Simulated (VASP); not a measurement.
# KYSe2 (chalcopyrite type (invented)) (I-42d) in VASP: single point with PBE

Aim: the single point of KYSe2 (chalcopyrite type (invented)) with PBE.

Everything below comes from runs of VASP 6.6.1. Logs are shortened: lines on timing, memory, paths and dates and some standing lists are left out, and cuts for length are marked.

**1. The cell of the first run**

Symmetry: I-42d, No. 122, tetragonal system. The conventional cell has a = 7.608 Å, b = 7.608 Å, c = 10.504 Å, α = 90.00°, β = 90.00°, γ = 90.00°. K (site symmetry -4) has 4 Se at 3.30 Å within 4.3 Å. Within 3.6 Å of Y (site symmetry -4) lie 4 Se at 2.73 Å. Within 3.6 Å of Se (site symmetry 2) lie 2 Y at 2.73 Å and 2 K at 3.30 Å.

**2. Single point, PBE (strain zz of -0.005, then relaxed in part)**

INCAR

```
PREC = Accurate
ENCUT = 520
EDIFF = 1E-6
ISMEAR = 0
SIGMA = 0.01
LREAL = F
LASPH = T
NELM = 100
ALGO = Normal
ISIF = 2
LWAVE = F
LCHARG = T
GGA = PE
LELF = T
LVHAR = T
NBANDS = 42
```

KPOINTS

```
regular mesh
0
Gamma
  4 4 4
```

POSCAR

```
KYSe2
1.0
   -3.8040805104      3.8040805104      5.2519016327
    3.8040805104     -3.8040805104      5.2519016327
    3.8040805104      3.8040805104     -5.2519016327
K Y Se
2 2 4
Direct
    0.0000000000      0.0000000000      0.0000000000
    0.7500000000      0.2500000000      0.5000000000
    0.5000000000      0.5000000000      0.0000000000
    0.2500000000      0.7500000000      0.5000000000
    0.3750000000      0.8150340762     -0.0599659238
    0.8750000000      0.4349659238      0.0599659238
    0.1849659238      0.1250000000      0.5599659238
    0.5650340762      0.6250000000      0.4400340762
```

Potentials or basis: VASP PAW PBE potentials, release 64 (K_sv, Y_sv, Se).

Started as:

```console
cat potpaw_PBE.64/K_sv/POTCAR potpaw_PBE.64/Y_sv/POTCAR potpaw_PBE.64/Se/POTCAR > POTCAR
mpirun -np 1 vasp_std > vasp.out
```

OUTCAR:

```text
PREC = Accurate
   ENCUT = 520
   EDIFF = 1E-6
   ISMEAR = 0
   LREAL = F
   LASPH = T
   NELM = 100
   ISIF = 2
   GGA = PE

 ion  position               nearest neighbor table
   1  0.000  0.000  0.000-   7 3.30   5 3.30   6 3.30   8 3.30
   2  0.750  0.250  0.500-   6 3.30   7 3.30   8 3.30   5 3.30
   3  0.500  0.500  0.000-   6 2.73   5 2.73   7 2.73   8 2.73
   4  0.250  0.750  0.500-   7 2.73   6 2.73   8 2.73   5 2.73
   5  0.375  0.815  0.940-   3 2.73   4 2.73   2 3.30   1 3.30
   6  0.875  0.435  0.060-   3 2.73   4 2.73   1 3.30   2 3.30
   7  0.185  0.125  0.560-   4 2.73   3 2.73   2 3.30   1 3.30
   8  0.565  0.625  0.440-   4 2.73   3 2.73   1 3.30   2 3.30

  LATTYP: Found a body centered tetragonal cell.
 ALAT       =     7.6081610208
 C/A-ratio  =     1.3805968665

  Lattice vectors:

 A1 = (  -3.8040805104,   3.8040805104,   5.2519016327)
 A2 = (   3.8040805104,  -3.8040805104,   5.2519016327)
 A3 = (   3.8040805104,   3.8040805104,  -5.2519016327)

Analysis of symmetry for initial positions (statically):
=====================================================================
 Subroutine PRICEL returns:
 Original cell was already a primitive cell.

 Routine SETGRP: Setting up the symmetry group for a
 body centered tetragonal supercell.

 Subroutine GETGRP returns: Found  8 space group operations
 (whereof  4 operations were pure point group operations)
 out of a pool of 16 trial point group operations.

The static configuration has the point symmetry S_4 .
 The point group associated with its full space group is D_2d.

Analysis of symmetry for dynamics (positions and initial velocities):
=====================================================================
 Subroutine PRICEL returns:
 Original cell was already a primitive cell.

 Routine SETGRP: Setting up the symmetry group for a
 body centered tetragonal supercell.

 Subroutine GETGRP returns: Found  8 space group operations
 (whereof  4 operations were pure point group operations)
 out of a pool of 16 trial point group operations.

The dynamic configuration has the point symmetry S_4 .
 The point group associated with its full space group is D_2d.

 Subroutine INISYM returns: Found  8 space group operations
 (whereof  4 operations are pure point group operations),
 and found     1 'primitive' translations

----------------------------------------------------------------------------------------

                                     Primitive cell

  volume of cell :     304.0017

  direct lattice vectors                    reciprocal lattice vectors
    -3.804080510  3.804080510  5.251901633     0.000000000  0.131437807  0.095203611
     3.804080510 -3.804080510  5.251901633     0.131437807  0.000000000  0.095203611
     3.804080510  3.804080510 -5.251901633     0.131437807  0.131437807  0.000000000

  length of vectors
     7.518279578  7.518279578  7.518279578     0.162294869  0.162294869  0.185881129

  position of ions in fractional coordinates (direct lattice)
     0.000000000  0.000000000  0.000000000
     0.750000000  0.250000000  0.500000000
     0.500000000  0.500000000  0.000000000
     0.250000000  0.750000000  0.500000000
     0.375000000  0.815034076  0.940034076
     0.875000000  0.434965924  0.059965924
     0.184965924  0.125000000  0.559965924
     0.565034076  0.625000000  0.440034076

  ion indices of the primitive-cell ions
   primitive index   ion index
                 1           1
                 2           2
                 3           3
                 4           4
                 5           5
                 6           6
                 7           7
                 8           8

----------------------------------------------------------------------------------------

 KPOINTS: regular mesh

Automatic generation of k-mesh.
 Grid dimensions read from file:
 generate k-points for:    4    4    4

 Generating k-lattice:

  Cartesian coordinates                     Fractional coordinates (reciprocal lattice)
     0.000000000  0.032859452  0.023800903     0.250000000  0.000000000  0.000000000
     0.032859452  0.000000000  0.023800903     0.000000000  0.250000000  0.000000000
     0.032859452  0.032859452  0.000000000     0.000000000  0.000000000  0.250000000

  Length of vectors
     0.040573717  0.040573717  0.046470282

  Shift w.r.t. Gamma in fractional coordinates (k-lattice)
     0.000000000  0.000000000  0.000000000

 Subroutine IBZKPT returns following result:
 ===========================================

 Found     13 irreducible k-points:

 Following reciprocal coordinates:
            Coordinates               Weight
  0.000000  0.000000  0.000000      1.000000
  0.250000  0.000000 -0.000000      8.000000
  0.500000  0.000000 -0.000000      4.000000
  0.250000  0.250000 -0.000000      8.000000
  0.500000  0.250000 -0.000000     16.000000
 -0.250000  0.250000  0.000000      4.000000
  0.500000  0.500000 -0.000000      2.000000
  0.250000  0.250000  0.250000      2.000000
 -0.250000  0.250000  0.250000      4.000000
  0.500000  0.500000  0.250000      4.000000
 -0.250000  0.500000  0.250000      8.000000
 -0.250000 -0.250000  0.250000      2.000000
  0.500000  0.500000  0.500000      1.000000
   k-points           NKPTS =     13   k-points in BZ     NKDIM =     13   number of bands    NBANDS=     42
   number of dos      NEDOS =    301   number of ions     NIONS =      8
   total plane-waves  NPLWV = 175616
   dimension x,y,z NGX =    56 NGY =   56 NGZ =   56
   dimension x,y,z NGXF=   112 NGYF=  112 NGZF=  112
   ions per type =               2   2   4
   NGX,Y,Z   is equivalent  to a cutoff of  12.38, 12.38, 12.38 a.u.
   NGXF,Y,Z  is equivalent  to a cutoff of  24.77, 24.77, 24.77 a.u.
 SYSTEM =  unknown system
   PREC   = accura    normal or accurate (medium, high low for compatibility)
   ISTART =      0    job   : 0-new  1-cont  2-samecut
   ICHARG =      2    charge: 1-file 2-atom 10-const
   ISPIN  =      1    spin polarized calculation?
   LNONCOLLINEAR =      F non collinear calculations
   LSORBIT =      F    spin-orbit coupling
   LASPH  =      T    aspherical Exc in radial PAW
   ENCUT  =  520.0 eV  38.22 Ry    6.18 a.u.  13.98 13.98 13.98*2*pi/ulx,y,z
   NELM   =    100;   NELMIN=  2; NELMDL= -5     # of ELM steps
   EDIFF  = 0.1E-05   stopping-criterion for ELM
   LREAL  =      F    real-space projection
[... 7 lines left out ...]
   TEBEG  =    0.0;   TEEND  =   0.0 temperature during run
   PSTRESS=    0.0 pullay stress
   NELECT =      64.0000    total number of electrons
   NUPDOWN=      -1.0000    fix difference up-down
   EMIN   =  10.00;   EMAX   =-10.00  energy-range for DOS
   EFERMI =   0.00;   METHOD = LEGACY
   ISMEAR =     0;   SIGMA  =   0.01  broadening in eV -4-tet -1-fermi 0-gaus
   EFERMI_NEDOS =   21; number of points for ismear=-14 and -15
   IALGO  =     38    algorithm
   IMIX   =      4    mixing-type and parameters
     AMIX     =   0.40;   BMIX     =  1.00
     AMIX_MAG =   1.60;   BMIX_MAG =  1.00
  volume/ion in A,a.u.               =      38.00       256.44
  Fermi-wavevector in a.u.,A,eV,Ry     =   0.973889  1.840384 12.904581  0.948460
  Thomas-Fermi vector in A             =   2.104305
   LORBIT       =      0    0 simple, 1 ext, 2 COOP (PROOUT), +10 PAW based schemes
   GGA     = PE    functional components
   LHFCALC =     F    Hartree Fock is set to
   AEXX    =    0.0000 exact exchange contribution
   IVDW    =     0    specifies the selected vdW correction
   LEPSILON=     F    determine dielectric tensor
   LRPA    =     F    only Hartree local field effects (RPA)
 non-spin polarized calculation
 Gauss-broadening in eV      SIGMA  =   0.01
  energy-cutoff  :      520.00
  volume of cell :      304.00
 maximum number of plane-waves:      8212
   NGX = 27   NGY = 27   NGZ = 27

 number of electron      64.0000005 magnetization

 Free energy of the ion-electron system (eV)
  ---------------------------------------------------
  ext. energy  EPLUGINS =         0.00000000
  ---------------------------------------------------
  free energy    TOTEN  =       -41.40980252 eV

  energy without entropy =      -41.40980252  energy(sigma->0) =      -41.40980252

 E-fermi :  -0.3608     XC(G=0):  -7.4562

 val. band max:       -0.4354350618   @ k =   0.5000   0.5000   0.5000
 cond. band min:       2.3446680816   @ k =   0.0000   0.0000   0.0000
 fundamental gap:      2.7801031434
 Fermi energy:        -0.3608132560

 k-point     1 :       0.0000    0.0000    0.0000
  band No.  band energies     occupation
      1     -41.9795      2.00000
      2     -41.9775      2.00000
      3     -29.4694      2.00000
      4     -29.4659      2.00000
      5     -22.0524      2.00000
      6     -22.0225      2.00000
[... 34 lines left out ...]
     41       4.6073      0.00000
     42       4.6073      0.00000

 k-point     2 :       0.2500    0.0000   -0.0000
  band No.  band energies     occupation
      1     -41.9793      2.00000
      2     -41.9777      2.00000
      3     -29.4690      2.00000
      4     -29.4662      2.00000
      5     -22.0505      2.00000
      6     -22.0286      2.00000
[... 34 lines left out ...]
     41       4.4633      0.00000
     42       4.6099      0.00000

 k-point     3 :       0.5000    0.0000   -0.0000
  band No.  band energies     occupation
      1     -41.9790      2.00000
      2     -41.9780      2.00000
      3     -29.4685      2.00000
      4     -29.4667      2.00000
      5     -22.0477      2.00000
      6     -22.0339      2.00000
[... 402 lines left out ...]
      4     -29.4664      2.00000
      5     -22.0481      2.00000
      6     -22.0270      2.00000
[... 34 lines left out ...]
     41       4.6439      0.00000
     42       4.6440      0.00000

 k-point    13 :       0.5000    0.5000    0.5000
  band No.  band energies     occupation
      1     -41.9785      2.00000
      2     -41.9785      2.00000
      3     -29.4676      2.00000
      4     -29.4676      2.00000
      5     -22.0376      2.00000
      6     -22.0376      2.00000
[... 34 lines left out ...]
     41       4.9983      0.00000
     42       4.9986      0.00000

------------------------ aborting loop because EDIFF is reached ----------------------------------------

  FORCE on cell =-STRESS in cart. coord.  units (eV):
  Direction    XX          YY          ZZ          XY          YZ          ZX
  --------------------------------------------------------------------------------------
  -------------------------------------------------------------------------------------
  Total        0.1784171      0.1784171      0.1134025      0.0000000     -0.0000000      0.0000000
  in kB        0.9403099      0.9403099      0.5976644      0.0000000     -0.0000000      0.0000000
  external PRESSURE =       0.8260948 kB  Pullay stress =       0.0000000 kB

 VOLUME and BASIS-vectors are now :
 -----------------------------------------------------------------------------
  energy-cutoff  :      520.00
  volume of cell :      304.00
      direct lattice vectors                 reciprocal lattice vectors
    -3.804080510  3.804080510  5.251901633     0.000000000  0.131437807  0.095203611
     3.804080510 -3.804080510  5.251901633     0.131437807  0.000000000  0.095203611
     3.804080510  3.804080510 -5.251901633     0.131437807  0.131437807  0.000000000

 POSITION                                       TOTAL-FORCE (eV/Angst)
 -----------------------------------------------------------------------------------
      0.00000      0.00000      0.00000         0.000000      0.000000      0.000000
      0.00000      3.80408      2.62595        -0.000000      0.000000     -0.000000
      0.00000      0.00000      5.25190        -0.000000      0.000000     -0.000000
      3.80408      0.00000      2.62595         0.000000      0.000000     -0.000000
      5.24989      1.90204      1.31298        -0.004264      0.000000      0.000000
     -1.44581      1.90204      6.56488         0.004264      0.000000     -0.000000
      1.90204      2.35827     -1.31298         0.000000      0.004264     -0.000000
      1.90204      1.44581      3.93893         0.000000     -0.004264      0.000000
 -----------------------------------------------------------------------------------
    total drift:                                0.000000      0.000000      0.000001

  FREE ENERGIE OF THE ION-ELECTRON SYSTEM (eV)
  ---------------------------------------------------
  free  energy   TOTEN  =       -41.4098025222 eV

  energy  without entropy=      -41.4098025222  energy(sigma->0) =      -41.40980252
```

Run time: 4.4 min. Hardware: 1 thread of Intel Xeon Platinum 8375C at 2.90GHz (Ice Lake), shared host; peak memory 0.52 GiB.

What came out:

| Property | Result |
| --- | --- |
| Free energy | -41.4098 eV |
| Pressure | 0.1 GPa |
| Largest force | 0.004 eV/Å |
| Band gap on the k mesh | 2.78 eV (least direct gap 2.98 eV) |

Forces on the atoms (eV/Å):
```
K    0.000  0.000  0.000
K    0.000  0.000  0.000
Y    0.000  0.000  0.000
Y    0.000  0.000  0.000
Se  -0.004  0.000  0.000
Se   0.004  0.000  0.000
Se   0.000  0.004  0.000
Se   0.000 -0.004  0.000
```

Caveat: the cell differs from its parent crystal (strain zz of -0.005, then relaxed in part). A k mesh can miss the band edges.
